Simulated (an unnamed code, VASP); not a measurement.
**One calculation of K4C, two programs**

The input INCAR:

```
PREC = Accurate ; ENCUT = 600
EDIFF = 1E-6 ; ISMEAR = 0
SIGMA = 0.1 ; LREAL = False
LASPH = True ; NELM = 60
ALGO = Normal ; ISIF = 3
LWAVE = False ; LCHARG = False
GGA = PE ; IBRION = 2
NSW = 90 ; EDIFFG = -0.04
```

The input KPOINTS:

```
Automatic mesh
0
Gamma
  3 3 4
```

POSCAR

```
K4C
1.0
    6.5854810200      0.0000000000      0.0000000000
   -3.2927405100      5.7031938600      0.0000000000
    0.0000000000      0.0000000000      4.7840661600
K C
4 1
Direct
    0.5000000000      0.0000000000      0.5000000000
    0.0000000000      0.5000000000      0.5000000000
    0.5000000000      0.5000000000      0.5000000000
    0.0000000000      0.0000000000      0.0000000000
    0.0000000000      0.0000000000      0.5000000000
```

Input for the unnamed code:

```yaml
crystal:
  lattice:
    - [6.58548102, 0.0, 0.0]
    - [-3.29274051, 5.70319386, 0.0]
    - [0.0, 0.0, 4.78406616]
  atoms:
    - { symbol: K, position: [0.5, 0.0, 0.5] }
    - { symbol: K, position: [0.0, 0.5, 0.5] }
    - { symbol: K, position: [0.5, 0.5, 0.5] }
    - { symbol: K, position: [0.0, 0.0, 0.0] }
    - { symbol: C, position: [0.0, 0.0, 0.5] }
basis:
  ecutwfc: 420
kpoints:
  mp_grid: { grid: [3, 3, 4] }
hamiltonian:
  xc: pbe
scf:
  occupations: { method: gaussian, width: 0.1 }
  lower_state_search: "off"
output:
  forces: true
  stress: true
  eigenvalues: true
relax:
  adjacent_minimum: "off"
  f_tol: 0.04
  max_steps: 70
  cell: { stress_tol: 0.4 }
```

Alike in both runs: task relaxation of cell and atoms; functional PBE; k mesh 3 × 3 × 4; occupations gaussian, width 0.1 eV; no spin polarisation.

```csv
,VASP,unnamed code
version,VASP 6.6.1,unnamed code
potentials or method,"VASP PAW PBE potentials, release 64 (K_sv, C)","scalar-relativistic, plane waves, PAW"
plane-wave cutoff (eV),600,420
valence electrons in the cell,40,40
```

VASP gave:

```
gap on the k mesh at the Fermi level, each at its own relaxed structure (eV) : none
relaxed volume (Å³/atom)                                                     : 48.75
relaxed cell length with the largest relative difference (Å)                 : 7.160
energy change over the relaxation (meV/atom)                                 : -121
```

**Question.** Which values does the unnamed code return?

**Answer.** gap on the k mesh at the Fermi level, each at its own relaxed structure (eV): none; relaxed volume (Å³/atom): 49.22; relaxed cell length with the largest relative difference (Å): 7.210; energy change over the relaxation (meV/atom): -119.

A gap of «none» marks a metal or a gap that the smearing closes.

Caveats: the k mesh is coarse (spacing up to 0.37 Å⁻¹), so the values aren't converged; the volume moved by over 15 %.

Time and hardware:

|  | unnamed code | VASP |
| --- | --- | --- |
| wall time | 13 s | not given |
| run on | 1 thread | 1 core |
| processor | Arm Neoverse V1 | Intel Xeon Platinum 8488C (Sapphire Rapids) |
| launch command | `dft run input.yaml --threads 1 --pin off --max-ram 2048MiB --backend cpu --events-out ev --progress --plain --runs-dir out` | `mpirun -np 1 vasp_std > vasp.out` |

Each run was timed once on a host shared with other jobs, which can slow it. The unnamed code's time covers its whole relaxation, of 5 steps. The unnamed code was a development build.
